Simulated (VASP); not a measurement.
# NaWO3 (Pm-3m) in VASP: single point with r2SCAN

Aim: the single point of NaWO3 with r2SCAN.

All numbers are computed with VASP 6.6.1; they aren't measurements. Logs are shortened: lines on timing, memory, paths and dates and some standing lists are left out, and cuts for length are marked.

**1. The cell of the first run**

The structure is cubic, space group Pm-3m (No. 221). The conventional cell has a = 4.056 Å, b = 4.056 Å, c = 4.056 Å, α = 90.00°, β = 90.00°, γ = 90.00°. Within 2.7 Å of W (site symmetry m-3m) lie 6 O at 2.03 Å. O (site symmetry 4/mmm) has 2 W at 2.03 Å within 2.7 Å. Within 3.8 Å of Na (site symmetry m-3m) lie 12 O at 2.87 Å and 8 W at 3.51 Å.

**2. Single point, r2SCAN, collinear spin**

Contents of POSCAR:

```
NaWO3
1.0
    4.0562918200      0.0000000000      0.0000000000
    0.0000000000      4.0562918200      0.0000000000
    0.0000000000      0.0000000000      4.0562918200
W O Na
1 3 1
Direct
    0.0000000000      0.0000000000      0.0000000000
    0.5000000000      0.0000000000      0.0000000000
    0.0000000000      0.5000000000      0.0000000000
    0.0000000000      0.0000000000      0.5000000000
    0.5000000000      0.5000000000      0.5000000000
```

Contents of INCAR.step1:

```
PREC = Accurate
ENCUT = 520
ISMEAR = -1
SIGMA = 0.1
LREAL = False
LASPH = True
NELM = 150
ISPIN = 2
MAGMOM = 1 0 0 0 0
LMAXMIX = 4
NBANDS = 32
GGA = PE
ALGO = Normal
EDIFF = 1E-4
LWAVE = True
LCHARG = False
```

Contents of INCAR.step2:

```
PREC = Accurate
ENCUT = 520
EDIFF = 1E-6
ISMEAR = -1
SIGMA = 0.1
LREAL = False
LASPH = True
NELM = 150
ALGO = Normal
ISIF = 2
LWAVE = False
LCHARG = True
ISPIN = 2
MAGMOM = 1 0 0 0 0
LORBIT = 11
LMAXMIX = 4
METAGGA = R2SCAN
LMIXTAU = True
LELF = True
LVHAR = True
NBANDS = 32
ISTART = 1
```

Contents of KPOINTS:

```
Automatic mesh
0
Gamma
  6 6 6
```

Potentials or basis: VASP PAW PBE potentials, release 64 (W_sv, O, Na_pv).

Started as:

```bash
$ cat potpaw_PBE.64/W_sv/POTCAR potpaw_PBE.64/O/POTCAR potpaw_PBE.64/Na_pv/POTCAR > POTCAR
$ cp INCAR.step1 INCAR
$ mpirun -np 1 vasp_std > vasp.out
$ cp INCAR.step2 INCAR
$ mpirun -np 1 vasp_std > vasp.out
```

OUTCAR:

```text
PREC = Accurate
   ENCUT = 520
   EDIFF = 1E-6
   ISMEAR = -1
   LREAL = False
   LASPH = True
   NELM = 150
   ISIF = 2
   ISPIN = 2
   LORBIT = 11
   METAGGA = R2SCAN
   ISTART = 1

 ion  position               nearest neighbor table
   1  0.000  0.000  0.000-   2 2.03   3 2.03   4 2.03   4 2.03   3 2.03   2 2.03
   2  0.500  0.000  0.000-   1 2.03   1 2.03
   3  0.000  0.500  0.000-   1 2.03   1 2.03
   4  0.000  0.000  0.500-   1 2.03   1 2.03
   5  0.500  0.500  0.500-

  LATTYP: Found a simple cubic cell.
 ALAT       =     4.0562918200

  Lattice vectors:

 A1 = (   4.0562918200,   0.0000000000,   0.0000000000)
 A2 = (   0.0000000000,   4.0562918200,   0.0000000000)
 A3 = (   0.0000000000,   0.0000000000,   4.0562918200)

Analysis of symmetry for initial positions (statically):
=====================================================================
 Subroutine PRICEL returns:
 Original cell was already a primitive cell.

 Routine SETGRP: Setting up the symmetry group for a
 simple cubic supercell.

 Subroutine GETGRP returns: Found 48 space group operations
 (whereof 48 operations were pure point group operations)
 out of a pool of 48 trial point group operations.

The static configuration has the point symmetry O_h .

Analysis of symmetry for dynamics (positions and initial velocities):
=====================================================================
 Subroutine PRICEL returns:
 Original cell was already a primitive cell.

 Routine SETGRP: Setting up the symmetry group for a
 simple cubic supercell.

 Subroutine GETGRP returns: Found 48 space group operations
 (whereof 48 operations were pure point group operations)
 out of a pool of 48 trial point group operations.

The dynamic configuration has the point symmetry O_h .

Analysis of structural, dynamic, and magnetic symmetry:
=====================================================================
 Subroutine PRICEL returns:
 Original cell was already a primitive cell.

 Routine SETGRP: Setting up the symmetry group for a
 simple cubic supercell.

 Subroutine GETGRP returns: Found 48 space group operations
 (whereof 48 operations were pure point group operations)
 out of a pool of 48 trial point group operations.

The overall configuration has the point symmetry O_h .

 Subroutine INISYM returns: Found 48 space group operations
 (whereof 48 operations are pure point group operations),
 and found     1 'primitive' translations

----------------------------------------------------------------------------------------

                                     Primitive cell

  volume of cell :      66.7402

  direct lattice vectors                    reciprocal lattice vectors
     4.056291820  0.000000000  0.000000000     0.246530586  0.000000000  0.000000000
     0.000000000  4.056291820  0.000000000     0.000000000  0.246530586  0.000000000
     0.000000000  0.000000000  4.056291820     0.000000000  0.000000000  0.246530586

  length of vectors
     4.056291820  4.056291820  4.056291820     0.246530586  0.246530586  0.246530586

  position of ions in fractional coordinates (direct lattice)
     0.000000000  0.000000000  0.000000000
     0.500000000  0.000000000  0.000000000
     0.000000000  0.500000000  0.000000000
     0.000000000  0.000000000  0.500000000
     0.500000000  0.500000000  0.500000000

  ion indices of the primitive-cell ions
   primitive index   ion index
                 1           1
                 2           2
                 3           3
                 4           4
                 5           5

----------------------------------------------------------------------------------------

 KPOINTS: Automatic mesh

Automatic generation of k-mesh.
 Grid dimensions read from file:
 generate k-points for:    6    6    6

 Generating k-lattice:

  Cartesian coordinates                     Fractional coordinates (reciprocal lattice)
     0.041088431  0.000000000  0.000000000     0.166666667  0.000000000  0.000000000
     0.000000000  0.041088431  0.000000000     0.000000000  0.166666667  0.000000000
     0.000000000  0.000000000  0.041088431     0.000000000  0.000000000  0.166666667

  Length of vectors
     0.041088431  0.041088431  0.041088431

  Shift w.r.t. Gamma in fractional coordinates (k-lattice)
     0.000000000  0.000000000  0.000000000

 Subroutine IBZKPT returns following result:
 ===========================================

 Found     20 irreducible k-points:

 Following reciprocal coordinates:
            Coordinates               Weight
  0.000000  0.000000  0.000000      1.000000
  0.166667  0.000000  0.000000      6.000000
  0.333333  0.000000  0.000000      6.000000
  0.500000  0.000000  0.000000      3.000000
  0.166667  0.166667  0.000000     12.000000
  0.333333  0.166667  0.000000     24.000000
[... 12 lines left out ...]
  0.500000  0.500000  0.333333      6.000000
  0.500000  0.500000  0.500000      1.000000
   k-points           NKPTS =     20   k-points in BZ     NKDIM =     20   number of bands    NBANDS=     32
   number of dos      NEDOS =    301   number of ions     NIONS =      5
   total plane-waves  NPLWV =  27000
   dimension x,y,z NGX =    30 NGY =   30 NGZ =   30
   dimension x,y,z NGXF=    60 NGYF=   60 NGZF=   60
   ions per type =               1   3   1
   NGX,Y,Z   is equivalent  to a cutoff of  12.30, 12.30, 12.30 a.u.
   NGXF,Y,Z  is equivalent  to a cutoff of  24.59, 24.59, 24.59 a.u.
 SYSTEM =  unknown system
   PREC   = accura    normal or accurate (medium, high low for compatibility)
   ISTART =      1    job   : 0-new  1-cont  2-samecut
   ICHARG =      0    charge: 1-file 2-atom 10-const
   ISPIN  =      2    spin polarized calculation?
   LNONCOLLINEAR =      F non collinear calculations
   LSORBIT =      F    spin-orbit coupling
   LASPH  =      T    aspherical Exc in radial PAW
   ENCUT  =  520.0 eV  38.22 Ry    6.18 a.u.   7.54  7.54  7.54*2*pi/ulx,y,z
   NELM   =    150;   NELMIN=  2; NELMDL=  0     # of ELM steps
   EDIFF  = 0.1E-05   stopping-criterion for ELM
   LREAL  =      F    real-space projection
   EDIFFG = 0.1E-04   stopping-criterion for IOM
   NSW    =      0    number of steps for IOM
   IBRION =     -1    ionic relax: 0-MD 1-quasi-New 2-CG
   NFREE  =      0    steps in history (QN), initial steepest desc. (CG)
   ISIF   =      2    stress and relaxation
   ISYM   =      2    0-nonsym 1-usesym 2-fastsym
   POTIM  = 0.5000    time-step for ionic-motion
   TEBEG  =    0.0;   TEEND  =   0.0 temperature during run
   PSTRESS=    0.0 pullay stress
   NELECT =      39.0000    total number of electrons
   NUPDOWN=      -1.0000    fix difference up-down
   EMIN   =  10.00;   EMAX   =-10.00  energy-range for DOS
   EFERMI =   0.00;   METHOD = LEGACY
   ISMEAR =    -1;   SIGMA  =   0.10  broadening in eV -4-tet -1-fermi 0-gaus
   EFERMI_NEDOS =   21; number of points for ismear=-14 and -15
   IALGO  =     38    algorithm
   IMIX   =      4    mixing-type and parameters
     AMIX     =   0.40;   BMIX     =  1.00
     AMIX_MAG =   1.60;   BMIX_MAG =  1.00
  volume/ion in A,a.u.               =      13.35        90.08
  Fermi-wavevector in a.u.,A,eV,Ry     =   1.368676  2.586422 25.487423  1.873273
  Thomas-Fermi vector in A             =   2.494619
   LORBIT       =     11    0 simple, 1 ext, 2 COOP (PROOUT), +10 PAW based schemes
   METAGGA = R2SCAN    functional components
   LHFCALC =     F    Hartree Fock is set to
   AEXX    =    0.0000 exact exchange contribution
   IVDW    =     0    specifies the selected vdW correction
   LEPSILON=     F    determine dielectric tensor
   LRPA    =     F    only Hartree local field effects (RPA)
 spin polarized calculation
  energy-cutoff  :      520.00
  volume of cell :       66.74
 maximum number of plane-waves:      1856
   NGX = 15   NGY = 15   NGZ = 15

 number of electron      38.9999961 magnetization       0.0000171

 Free energy of the ion-electron system (eV)
  ---------------------------------------------------
  ext. energy  EPLUGINS =         0.00000000
  ---------------------------------------------------
  free energy    TOTEN  =       -83.62350873 eV

  energy without entropy =      -83.57720279  energy(sigma->0) =      -83.60035576

 E-fermi :   4.3133     XC(G=0): -10.7874

 val. band max:        4.2761048868   @ k =   0.1667   0.1667   0.1667
 cond. band min:       4.3972261519   @ k =   0.1667   0.1667   0.0000
 fundamental gap:      0.1211212651
 Fermi energy:         4.3133121187

 spin component 1

 k-point     1 :       0.0000    0.0000    0.0000
  band No.  band energies     occupation
      1     -74.1669      1.00000
      2     -37.5694      1.00000
      3     -37.5694      1.00000
      4     -37.5694      1.00000
      5     -20.8930      1.00000
      6     -20.8930      1.00000
[... 23 lines left out ...]
     30      16.3073      0.00000
     31      16.3073      0.00000

 k-point     2 :       0.1667    0.0000    0.0000
  band No.  band energies     occupation
      1     -74.1668      1.00000
      2     -37.5798      1.00000
      3     -37.5690      1.00000
      4     -37.5690      1.00000
      5     -20.8972      1.00000
      6     -20.8928      1.00000
[... 23 lines left out ...]
     30      16.2410      0.00000
     31      17.1142      0.00000

 k-point     3 :       0.3333    0.0000    0.0000
  band No.  band energies     occupation
      1     -74.1667      1.00000
      2     -37.6006      1.00000
      3     -37.5682      1.00000
      4     -37.5682      1.00000
      5     -20.9054      1.00000
      6     -20.8924      1.00000
[... 567 lines left out ...]
     30      15.6218      0.00000
     31      15.6218      0.00000

 k-point    20 :       0.5000    0.5000    0.5000
  band No.  band energies     occupation
      1     -74.1661      1.00000
      2     -37.6076      1.00000
      3     -37.6076      1.00000
      4     -37.6076      1.00000
      5     -20.8995      1.00000
      6     -20.8995      1.00000
[... 23 lines left out ...]
     30      14.4023      0.00000
     31      14.4023      0.00000
 Fermi energy:         4.3133121187

 spin component 2

 k-point     1 :       0.0000    0.0000    0.0000
  band No.  band energies     occupation
      1     -74.1668      1.00000
      2     -37.5694      1.00000
      3     -37.5694      1.00000
      4     -37.5694      1.00000
      5     -20.8930      1.00000
      6     -20.8930      1.00000
[... 23 lines left out ...]
     30      16.3073      0.00000
     31      16.3073      0.00000

 k-point     2 :       0.1667    0.0000    0.0000
  band No.  band energies     occupation
      1     -74.1668      1.00000
      2     -37.5798      1.00000
      3     -37.5690      1.00000
      4     -37.5690      1.00000
      5     -20.8972      1.00000
      6     -20.8928      1.00000
[... 23 lines left out ...]
     30      16.2410      0.00000
     31      17.1142      0.00000

 k-point     3 :       0.3333    0.0000    0.0000
  band No.  band energies     occupation
      1     -74.1667      1.00000
      2     -37.6006      1.00000
      3     -37.5682      1.00000
      4     -37.5682      1.00000
      5     -20.9054      1.00000
      6     -20.8924      1.00000
[... 567 lines left out ...]
     30      15.6218      0.00000
     31      15.6218      0.00000

 k-point    20 :       0.5000    0.5000    0.5000
  band No.  band energies     occupation
      1     -74.1661      1.00000
      2     -37.6076      1.00000
      3     -37.6076      1.00000
      4     -37.6076      1.00000
      5     -20.8995      1.00000
      6     -20.8995      1.00000
[... 23 lines left out ...]
     30      14.4023      0.00000
     31      14.4023      0.00000
 [bands above 31 left out]

------------------------ aborting loop because EDIFF is reached ----------------------------------------

  FORCE on cell =-STRESS in cart. coord.  units (eV):
  Direction    XX          YY          ZZ          XY          YZ          ZX
  --------------------------------------------------------------------------------------
  -------------------------------------------------------------------------------------
  Total       -9.1989091     -9.1989091     -9.1989091      0.0000000      0.0000000      0.0000000
  in kB     -220.8306422   -220.8306422   -220.8306422      0.0000000      0.0000000      0.0000000
  external PRESSURE =    -220.8306422 kB  Pullay stress =       0.0000000 kB

 VOLUME and BASIS-vectors are now :
 -----------------------------------------------------------------------------
  energy-cutoff  :      520.00
  volume of cell :       66.74
      direct lattice vectors                 reciprocal lattice vectors
     4.056291820  0.000000000  0.000000000     0.246530586  0.000000000  0.000000000
     0.000000000  4.056291820  0.000000000     0.000000000  0.246530586  0.000000000
     0.000000000  0.000000000  4.056291820     0.000000000  0.000000000  0.246530586

 POSITION                                       TOTAL-FORCE (eV/Angst)
 -----------------------------------------------------------------------------------
      0.00000      0.00000      0.00000         0.000000      0.000000      0.000000
      2.02815      0.00000      0.00000         0.000000      0.000000      0.000000
      0.00000      2.02815      0.00000         0.000000      0.000000      0.000000
      0.00000      0.00000      2.02815         0.000000      0.000000      0.000000
      2.02815      2.02815      2.02815         0.000000      0.000000      0.000000
 -----------------------------------------------------------------------------------
    total drift:                                0.000000     -0.000000      0.000000

  FREE ENERGIE OF THE ION-ELECTRON SYSTEM (eV)
  ---------------------------------------------------
  free  energy   TOTEN  =       -83.6235087257 eV

  energy  without entropy=      -83.5772027946  energy(sigma->0) =      -83.60035576

 total charge

# of ion       s       p       d       tot
------------------------------------------
    1        2.300   6.364   2.907  11.571
    2        1.561   3.465   0.000   5.025
    3        1.561   3.465   0.000   5.025
    4        1.561   3.465   0.000   5.025
    5        0.019   5.965   0.000   5.984
--------------------------------------------------
tot          7.001  22.724   2.907  32.632

 magnetization (x)

# of ion       s       p       d       tot
------------------------------------------
    1        0.000   0.000   0.000   0.000
    2       -0.000  -0.000   0.000  -0.000
    3       -0.000  -0.000   0.000  -0.000
    4       -0.000  -0.000   0.000  -0.000
    5        0.000   0.000   0.000   0.000
--------------------------------------------------
tot          0.000  -0.000   0.000   0.000
```

It took 2.5 min on 1 thread of Intel Xeon Platinum 8488C (Sapphire Rapids), shared host; peak memory 0.23 GiB.

Results:

```
Free energy                                           : -83.6235 eV
Pressure                                              : -22.1 GPa
Net moment                                            : 0.00 μB per cell
Valence electrons inside the program's atomic spheres : W 11.57; O 5.03; Na 5.98
```

Levels at points of the mesh, in eV from the Fermi level:
Spin up:
| k point | band 16 | band 17 | band 18 | band 19 | band 20 | band 21 | band 22 | band 23 |
| --- | --- | --- | --- | --- | --- | --- | --- | --- |
| (0.00, 0.00, 0.00) | -3.60 | -3.47 | -3.47 | -3.47 | -1.15 | -1.15 | -1.15 | 2.44 |
| (0.50, 0.00, 0.00) | -4.90 | -3.90 | -3.51 | -3.51 | -1.09 | 1.41 | 1.41 | 2.45 |
| (0.50, 0.50, 0.00) | -4.75 | -4.32 | -4.32 | -2.63 | 1.43 | 1.43 | 2.50 | 3.50 |
| (0.50, 0.50, 0.50) | -7.02 | -2.62 | -2.62 | -2.62 | 2.52 | 2.52 | 2.52 | 5.71 |
Spin down:
```
           k point  band 16  band 17  band 18  band 19  band 20  band 21  band 22  band 23
(0.00, 0.00, 0.00)    -3.60    -3.47    -3.47    -3.47    -1.15    -1.15    -1.15     2.44
(0.50, 0.00, 0.00)    -4.90    -3.90    -3.51    -3.51    -1.09     1.41     1.41     2.45
(0.50, 0.50, 0.00)    -4.75    -4.32    -4.32    -2.63     1.43     1.43     2.50     3.50
(0.50, 0.50, 0.50)    -7.02    -2.62    -2.62    -2.62     2.52     2.52     2.52     5.71
```

Caveat: the cell stands under tension; the PAW data sets were made with another functional, which shifts forces and pressure a little; spin-orbit coupling is left out, which moves the levels of the heavy elements.
